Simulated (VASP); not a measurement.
Here is the system:

```xyz
4
Lattice="3.8250 0.0000 0.0000 0.0000 3.8250 0.0000 0.0000 0.0000 3.8250" Properties=species:S:1:pos:R:3 pbc="T T T"
Cu     0.0000     1.9125     1.9125
Cu     1.9125     0.0000     1.9125
Cu     1.9125     1.9125     0.0000
Au     0.0000     0.0000     0.0000
```

Calculation: PBE GGA, VASP's PBE PAW potentials (set 64) (plane waves; VASP). Numerical set-up: 400 eV cut-off, 6×6×6 Γ-centred mesh, first-order Methfessel-Paxton smearing of 0.10 eV, potentials Cu Au.

Question: Give the stress tensor in GPa (positive for a compressed cell).

Answer: 
```
-4.82   0.00   0.00
 0.00  -4.82   0.00
 0.00   0.00  -4.82
```
The pressure is its mean diagonal, -4.82 GPa.

The compound is Cu3Au in the L1_2 structure. The cell was not relaxed at this level.
